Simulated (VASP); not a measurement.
Input of a VASP 6.6.1 run:

File INCAR:

```
ALGO = Normal
DIPOL = 0.5 0.5 0.500
EDIFF = 1E-6
ENCUT = 520
GGA = PE
IDIPOL = 3
ISIF = 2
ISMEAR = 0
IVDW = 12
LASPH = T
LCHARG = T
LDIPOL = T
LELF = T
LREAL = F
LVACPOTAV = T
LVHAR = T
LWAVE = F
NBANDS = 18
NELM = 100
PREC = Accurate
SIGMA = 0.02
```

Contents of KPOINTS:

```
k-points
0
Gamma
  9 9 1
```

The input POSCAR:

```
TePtS
1.0
    3.7673839053      0.0000000000      0.0000000000
   -1.8836919526      3.2626501678      0.0000000000
    0.0000000000      0.0000000000     32.0000000000
Pt S Te
1 1 1
Direct
    0.0000000000      0.0000000000      0.5026838449
    0.3333333333      0.6666666667      0.5401550915
    0.6666666667      0.3333333333      0.4571610636
```

Potentials or basis: VASP PAW PBE potentials, release 64 (Pt, S, Te).

Run with:

```bash
$ cat potpaw_PBE.64/Pt/POTCAR potpaw_PBE.64/S/POTCAR potpaw_PBE.64/Te/POTCAR > POTCAR
$ mpirun -np 1 vasp_std > vasp.out
```

(1) Estimate the band gap on the k mesh.

(2) Estimate the dispersion energy per atom.

(3) Predict the ionisation potential of the upper face.

(4) Estimate the largest force.

## Answers

(1) 0.88 eV, indirect (least direct gap 1.29 eV).

(2) -0.310 eV.

(3) 6.25 eV.

(4) 0.024 eV/Å.

Caveat: spin-orbit coupling is left out, which moves the levels of the heavy elements.

Time and hardware: the PBE+D3(BJ) single point behind this (3 atoms in its input) took 2.7 min (wall time) on one MPI rank of AMD EPYC 7R13 (Zen 3). The host was shared, so the time is rough.
